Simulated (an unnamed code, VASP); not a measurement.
## Si216O (start site: O_i (bond centre)) in two plane-wave programs

Wanted: the spread between two codes on one cell, functional and k mesh. The cell is taken from a series of runs on this material, whose earlier steps may have relaxed, scaled, displaced or heated it; both programs get it as it stands.

Calculated with the unnamed code; plane waves, with VASP 6.6.1 beside it; LDA.

## (1) Set-up

The cell holds 217 atoms: 216 Si and 1 O. Cell: a = 16.206 Å, b = 16.206 Å, c = 16.206 Å, α = 90.0°, β = 90.0°, γ = 90.0°. It derives from Si (Si (Fd-3m)). Nearest the centre at fractional (0.375, 0.375, 0.375): O217 at 0.29 Å, Si105 at 1.59 Å, Si109 at 1.60 Å, Si31 at 3.04 Å, Si108 at 3.05 Å, Si106 at 3.07 Å, Si78 at 3.09 Å, Si16 at 3.11 Å.

## (2) VASP: single point, LDA

A single point takes one fixed geometry, so differences don't come from the geometry; what else differs is listed under the comparison.

Lines of VASP's logs that name or quote its potential files are left out.

File INCAR:

```
SYSTEM = Si216O
PREC = Accurate
ENCUT = 520
EDIFF = 1E-06
NELM = 200
ISMEAR = -1
SIGMA = 0.01
LREAL = Auto
ALGO = Normal
GGA = CA
NBANDS = 586
ISPIN = 2
MAGMOM = 0 0 0 0 0 0 0 0 0 0 0 0 0 0 0 0 0 0 0 0 0 0 0 0 0 0 0 0 0 0 0 0 0 0 0 0 0 0 0 0 0 0 0 0 0 0 0 0 0 0 0 0 0 0 0 0 0 0 0 0 0 0 0 0 0 0 0 0 0 0 0 0 0 0 0 0 0 0 0 0 0 0 0 0 0 0 0 0 0 0 0 0 0 0 0 0 0 0 0 0 0 0 0 0 0 0 0 0 0 0 0 0 0 0 0 0 0 0 0 0 0 0 0 0 0 0 0 0 0 0 0 0 0 0 0 0 0 0 0 0 0 0 0 0 0 0 0 0 0 0 0 0 0 0 0 0 0 0 0 0 0 0 0 0 0 0 0 0 0 0 0 0 0 0 0 0 0 0 0 0 0 0 0 0 0 0 0 0 0 0 0 0 0 0 0 0 0 0 0 0 0 0 0 0 0 0 0 0 0 0 0 0 0 0 0 0 -0
LORBIT = 11
LWAVE = .FALSE.
LCHARG = .FALSE.
ISIF = 2
NUPDOWN = 2
LASPH = .TRUE.
GGA_COMPAT = .FALSE.
```

File POSCAR:

```
Si216O
1.0
   16.2058915075      0.0000000000      0.0000000000
    0.0000000000     16.2058915075      0.0000000000
    0.0000000000      0.0000000000     16.2058915075
Si O
216 1
Direct
    0.9998603415      0.0000119401      0.9994207375
    0.9987050142      0.1662667885      0.1654677915
[... 3 atom lines left out ...]
    0.0817093296      0.2491143815      0.2486203257
    0.2487787848      0.0815002873      0.2483821997
    0.2491371961      0.2492298226      0.0815124011
[... 3 atom lines left out ...]
    0.1605847063      0.1606613374      0.3306288497
[... 1 atom line left out ...]
    0.0842709786      0.2507719180      0.5823495643
    0.2509274720      0.0848882369      0.5821949531
    0.2418030419      0.2424555749      0.4135860373
[... 10 atom lines left out ...]
    0.1640202273      0.3318867840      0.1636721576
[... 3 atom lines left out ...]
    0.2460867389      0.4161847222      0.2455288933
[... 3 atom lines left out ...]
    0.1676535137      0.3332577481      0.4979978501
    0.1675463158      0.4995095019      0.3333503999
    0.0832965459      0.4166996600      0.4160919812
[... 1 atom line left out ...]
    0.2515602035      0.4168544382      0.5817119953
    0.2511963389      0.5833378137      0.4165778515
[... 3 atom lines left out ...]
    0.1674673102      0.4995324931      0.6652776952
[... 29 atom lines left out ...]
    0.3313141571      0.1618282139      0.1614071497
[... 3 atom lines left out ...]
    0.4147200405      0.2439089933      0.2426295257
    0.5827222793      0.0848797797      0.2505344520
[... 2 atom lines left out ...]
    0.3332393319      0.1685720813      0.4977519410
[... 1 atom line left out ...]
    0.4985047444      0.1685271906      0.3330615802
    0.4163689124      0.0837780105      0.4159392397
    0.4171778232      0.2523711321      0.5816013311
[... 1 atom line left out ...]
    0.5823856203      0.2522574878      0.4168481568
[... 3 atom lines left out ...]
    0.4994456320      0.1678796263      0.6652454913
[... 5 atom lines left out ...]
    0.3336491258      0.4995707135      0.1668458193
    0.4988728641      0.3333801515      0.1668503935
[... 1 atom line left out ...]
    0.4165703080      0.4167413656      0.0827658455
    0.4167723595      0.5833202766      0.2505428641
    0.5825414151      0.4167167509      0.2507267614
[... 1 atom line left out ...]
    0.3185469718      0.3170464248      0.3189793721
    0.3351382462      0.5065583819      0.5053286388
    0.5087965460      0.3367050588      0.5081522334
    0.5045477006      0.5050575833      0.3340856381
    0.4322793827      0.4308080960      0.4327457283
    0.4188663670      0.5878741457      0.5874754753
    0.5901291075      0.4195032923      0.5897757919
    0.5866835208      0.5867279113      0.4182377249
    0.3339162559      0.3340734498      0.6663562373
[... 2 atom lines left out ...]
    0.5015327642      0.5016172964      0.6685208224
[... 12 atom lines left out ...]
    0.3337175800      0.6673268260      0.3333116845
[... 1 atom line left out ...]
    0.5011633667      0.6684960058      0.5007735612
[... 22 atom lines left out ...]
    0.6658714049      0.1678218000      0.4992266118
[... 22 atom lines left out ...]
    0.6669205725      0.3340056319      0.3334355546
    0.6687124809      0.5015072914      0.5010375289
[... 38 atom lines left out ...]
    0.3778269641      0.3614193875      0.3859659114
```

File KPOINTS:

```
Automatic mesh
0
Gamma
1 1 1
0 0 0
```

The projector-augmented-wave data sets are Si and O (LDA family, release 64).

Command:

```sh
export OMP_NUM_THREADS=3
mpirun -np 1 vasp_gam
```

Numbers of over 12 decimals in the logs are rounded to 6 here.

The program printed:

```text
[banner, memory and clock lines left out]
running    1 mpi-ranks, on    1 nodes
[...]
Offloading initialized ...    1 GPUs detected
[...]
LDA part: xc-table for (Slater(with rela. corr.)+CA(PZ))
 , standard interpolation
 POSCAR, INCAR and KPOINTS ok, starting setup
[...]
entering main loop
       N       E                     dE             d eps       ncg     rms          rms(c)
DAV:   1     0.425556992776E+04    0.42556E+04   -0.38066E+05  2344   0.132E+03
DAV:   2    -0.728969395552E+03   -0.49845E+04   -0.46569E+04  2980   0.219E+02
DAV:   3    -0.130531614954E+04   -0.57635E+03   -0.56249E+03  2896   0.650E+01
DAV:   4    -0.132321025185E+04   -0.17894E+02   -0.17753E+02  2864   0.136E+01
[...]
DAV:  18    -0.129196329527E+04   -0.22126E-05   -0.23033E-05  2264   0.343E-03    0.109E-02
DAV:  19    -0.129196329609E+04   -0.81919E-06   -0.18427E-05  2432   0.343E-03    0.680E-03
DAV:  20    -0.129196329592E+04    0.17154E-06   -0.20907E-06  1776   0.150E-03
   1 F= -.12919633E+04 E0= -.12919498E+04  d E =-.269668E-01  mag=     1.9934
```

From OUTCAR (step 2):

```text
 magnetization (x)
# of ion       s       p       d       tot
------------------------------------------
    1        0.001   0.002   0.000   0.004
    2        0.000   0.002   0.000   0.003
    3        0.000   0.002   0.000   0.003
    4        0.000   0.002   0.000   0.003
    5        0.001   0.003   0.000   0.003
    6        0.000   0.002   0.000   0.003
[...]
215        0.000   0.002   0.000   0.002
  216        0.000   0.002   0.000   0.002
  217        0.000  -0.001   0.000  -0.000
--------------------------------------------------
tot          0.106   0.519   0.000   0.625
```

The run ends at a pressure of 0.34 GPa, with forces up to 0.089 eV/Å.

## (3) the unnamed code: single point, LDA

The unnamed code runs on its default PAW (the set named soft_2) files.

The same cell, functional (in two slightly different forms), mesh and smearing now go to the unnamed code.

File input.yaml:

```yaml
crystal:
  checkpoint: "../q0_M2.relax_smeared.run"
  host: checkpoint
basis:
  ecutwfc: 420
  xc_grid: 2
hamiltonian:
  xc: lda
kpoints:
  mp_grid: { grid: [1, 1, 1] }
magnetization:
  spin_polarized: true
  initial_magnetization: 2
  spin_locking: { lock_magnetization: hard }
scf:
  occupations: { method: fermi_dirac, width: 0.01 }
  max_iter: 100
output:
  forces: true
  eigenvalues: true
  charged_corrections:
    epsilon: 13.23
    static_epsilon: 13.23
    defect_position: [0.375, 0.375, 0.375]
  eigenstates: { localisation: true }
  populations: true
  efg: {}
  band_densities: [{ bands: [v1, v1] }, { bands: [c1, c1] }]
  write_density: true
  write_potential: true
  volumetric_format: npy
  elf: true
checkpoint:
  write: "../q0_M2.point.run"
  compress: false
  write_wavefunctions: false
  write_every: 100000
```

Command:

```sh
dft run input.yaml --threads 4 --pin off --max-ram 14131MiB --backend cpu --events-out ev --progress --plain --runs-dir out
```

The program printed:

```text
crystal.checkpoint: the structure is that of <dir>, a `relax` run, at its step 8: its result, under lda at a charge of 0 e; 217 atoms read, 0 with a starting moment; no density is read with it (checkpoint.read); crystal.structure_sha256 for this input is
Engine: dft, aarch64-unknown-linux-gnu
Pseudopotentials: kind: paw
Pseudopotential: Si, paw, valence charge 4, recommended cutoff 420 eV (normal), Si.paw
Pseudopotential: O, paw, valence charge 6, recommended cutoff 420 eV (normal), O.paw
Functional definition: SPW92
  exchange = slater_x
  correlation = pw_c
Crystal: 217 atoms, lattice volume = 4256.168 Å³
Basis set: ecut = 420 eV, 83119 PW (Γ), exchange–correlation on 240×240×240 points (8 copies of the dense FFT grid, shifted against one another)
Bands: 653, of which v1, the nominal top of the filled ones, is band 435 counted from 1 (434 counted from 0)
Symmetry: 1 space group operations
Space group: P1 (ITA 1), of the structure as read, at distance tolerance 1.6e-4 Å
Magnetic group: BNS 1.1 (UNI 1), of the structure as read, at distance tolerance 1.6e-4 Å
k-points: 1
Non-local potential: Si, projectors of the file, l = 0: 2, l = 1: 2, l = 2: 2
Non-local potential: O, projectors of the file, l = 0: 2, l = 1: 2, l = 2: 1
PAW form: soft (Blöchl's): semilocal exchange-correlation on the pseudo side does not see the compensation charge
PAW frozen core: Si, regenerated for the run's functional, and the local potential with it (the file was generated under x = pbe(κ = 0.804, μ = 0.219515), c = pbe(β = 0.066725))
PAW frozen core: O, regenerated for the run's functional, and the local potential with it (the file was generated under x = pbe(κ = 0.804, μ = 0.219515), c = pbe(β = 0.066725))
PAW one-centre angular grid: Si, 110 points (default); XC on 64 Gauss nodes
PAW one-centre angular grid: O, 110 points (default); XC on 64 Gauss nodes
Initial density: superposition of atomic densities (chi_scale 0.1, normalization cell, long waves kept (reshape's long-wave potential 0.54 eV rms))
Starting moments: Σ|m| = 2 μB on 217 of 217 sites
Initial wavefunctions: pseudopotential atomic-orbital guess
Functional: x = slater, c = lda
SCF iter   1: F=—  HF=-132064.602007 eV  |F-HF|=—  |Δ(HF+E_count)|=         —  Δρ=2.95e-2 (↑2.94e-2 ↓2.95e-2)  dr2=3.11e2  dr2_m=1.51e-3  M=2.000 μB ∫|m|=2.000 μB  β_m=0.30  ethr=3.10e-3  ⟨swp⟩=6.0  Hψ=6192  notcnv=0  defer=243
preconditioner: auto → Kerker (q_TF=auto, 2.094 Å⁻¹)  [metal: Δε(μ)=0.001 eV  Ē_g=8.063 eV  σ=0.010 eV  W_gap=0.03  n_scr=690 (ndim 8)  ℏωp=16.8 eV  f_vac=0.000  D(μ)=232.38/eV (n_scr^D=2204)]
spin=Collinear: Kerker preconditioning applied to the charge; magnetization (m = ρ↑ − ρ↓) channel mixes plain (no charge-response kernel on spin).
SCF iter   2: F=—  HF=-132043.116832 eV  |F-HF|=—  |Δ(HF+E_count)|=    2.15e1  Δρ=1.93e-2 (↑1.93e-2 ↓1.93e-2)  dr2=8.88e1  dr2_m=3.28e-3  M=2.000 μB ∫|m|=2.000 μB  β_m=0.39  ethr=3.10e-3  ⟨swp⟩=4.0  Hψ=3762  notcnv=0  defer=286
SCF iter   3: F=—  HF=-132030.300610 eV  |F-HF|=—  |Δ(HF+E_count)|=    1.28e1  Δρ=1.28e-2 (↑1.16e-2 ↓1.28e-2)  dr2=5.79e1  dr2_m=9.43e-2  M=2.000 μB ∫|m|=2.000 μB  β_m=0.41  ethr=3.10e-3  ⟨swp⟩=3.0  Hψ=2994  notcnv=0  defer=341
SCF iter   4: F=—  HF=-132020.979769 eV  |F-HF|=—  |Δ(HF+E_count)|=    9.32e0  Δρ=4.12e-3 (↑4.12e-3 ↓3.24e-3)  dr2=1.06e1  dr2_m=4.79e-2  M=2.000 μB ∫|m|=2.021 μB  β_m=0.51  ethr=3.10e-3  ⟨swp⟩=2.5  Hψ=1896  notcnv=0  defer=405
SCF iter   5: F=—  HF=-132020.239625 eV  |F-HF|=—  |Δ(HF+E_count)|=   7.40e-1  Δρ=2.90e-3 (↑2.90e-3 ↓2.22e-3)  dr2=5.62e0  dr2_m=1.92e-2  M=2.000 μB ∫|m|=2.020 μB  β_m=0.69  ethr=1.22e-3  ⟨swp⟩=1.5  Hψ=1212  notcnv=0  defer=405
SCF iter   6: F=—  HF=-132019.801389 eV  |F-HF|=—  |Δ(HF+E_count)|=   4.38e-1  Δρ=1.43e-3 (↑1.43e-3 ↓1.34e-3)  dr2=1.71e0  dr2_m=2.47e-4  M=2.000 μB ∫|m|=2.001 μB  β_m=0.67  ethr=6.46e-4  ⟨swp⟩=3.5  Hψ=1309  notcnv=0  defer=405
SCF iter   7: F=—  HF=-132019.638327 eV  |F-HF|=—  |Δ(HF+E_count)|=   1.63e-1  Δρ=7.92e-4 (↑7.92e-4 ↓7.84e-4)  dr2=4.26e-1  dr2_m=1.13e-4  M=2.000 μB ∫|m|=2.003 μB  β_m=0.78  ethr=1.97e-4  ⟨swp⟩=3.5  Hψ=1791  notcnv=0  defer=387
preconditioner: auto → Resta (q_TF=auto, 2.094 Å⁻¹)  ε∞=5.5  [insulator: Δε(μ)=0.535 eV  Ē_g=7.908 eV  σ=0.010 eV  W_gap=0.51  n_scr=690 (ndim 8)  ℏωp=16.8 eV  f_vac=0.000  D(μ)=107.26/eV (n_scr^D=738)  ε∞_Penn≈5.5]
spin=Collinear: Resta preconditioning applied to the charge; magnetization (m = ρ↑ − ρ↓) channel mixes plain (no charge-response kernel on spin).
SCF iter   8: F=—  HF=-132019.590958 eV  |F-HF|=—  |Δ(HF+E_count)|=   4.74e-2  Δρ=4.15e-4 (↑4.15e-4 ↓2.96e-4)  dr2=4.18e-2  dr2_m=5.29e-4  M=2.000 μB ∫|m|=2.000 μB  β_m=0.86  ethr=4.90e-5  ⟨swp⟩=3.5  Hψ=2204  notcnv=0  defer=387
[...]
--- Löwdin populations: 217 sites ---
  site symbol       q [e]    m [muB]
     0     Si      3.9652     0.0093
     1     Si      3.9600     0.0070
     2     Si      3.9599     0.0071
     3     Si      3.9601     0.0069
     4     Si      3.9644     0.0094
     5     Si      3.9620     0.0085
     6     Si      3.9616     0.0082
     7     Si      3.9622     0.0087
     8     Si      3.9675     0.0108
     9     Si      3.9619     0.0074
    10     Si      3.9619     0.0074
    11     Si      3.9676     0.0069
    12     Si      3.9664     0.0112
    13     Si      3.9602     0.0086
    14     Si      3.9604     0.0082
    15     Si      3.9819     0.0098
    16     Si      3.9655     0.0094
    17     Si      3.9609     0.0064
    18     Si      3.9609     0.0064
    19     Si      3.9628     0.0077
    20     Si      3.9658     0.0093
    21     Si      3.9631     0.0080
    22     Si      3.9628     0.0077
    23     Si      3.9625     0.0077
[...]
209     Si      3.9625     0.0069
   210     Si      3.9628     0.0072
   211     Si      3.9624     0.0069
   212     Si      3.9652     0.0093
   213     Si      3.9621     0.0061
   214     Si      3.9620     0.0059
   215     Si      3.9621     0.0062
   216      O      6.7510     0.0011
  spilling = 0.009361 (of n_electrons = 870.000000)
--- Band densities, each state counted as filled ---
  window                                       electrons  max residual (eV)  cut levels
  bands: [v1, v1]                    1.000000 + 1.000000             8.8e-9           2
  bands: [c1, c1]                    1.000000 + 1.000000             3.9e-4           0
```

Wall time 20 min (4 threads of Arm Neoverse N1, shared host); peak memory 10 GiB.

## (4) Side by side

Known differences besides the potentials themselves: the two LDA forms differ slightly; the cutoff is 420 eV in the unnamed code and 520 eV in VASP (PREC = Accurate, projectors in real space); VASP's log shows a relativistic correction to its local exchange, the unnamed code's none. Total energies have different zeros and are not compared.

The two programs side by side:

```
                             quantity  unnamed  VASP  difference
total moment, fixed by the input (μB)    2.00  1.99       +0.01
```

The largest component of a force difference here is 58 meV/Å.

## (5) What came out

* difference in total moment, fixed by the input (single point, LDA): 0.0066 μB

What this shows: The difference in total moment, fixed by the input is 0.0066 μB (single point, LDA). How closely two codes agree says nothing of how well the functional describes the real material.

[Lines on the potential files, build, host, timing and source positions are cut from VASP's logs without a mark.]

[Logs are printed without paths, hosts, clocks, repeated set-up lines and the standing remarks that a program may print on its own settings, such as how far it seeks lower states.]

[Hosts, paths, dates, database ids (printed as entryN), source tags and the programs' standing remarks are cut or masked in the printed files.]

[VASP runs that did not converge can be left out without a line of their own.]
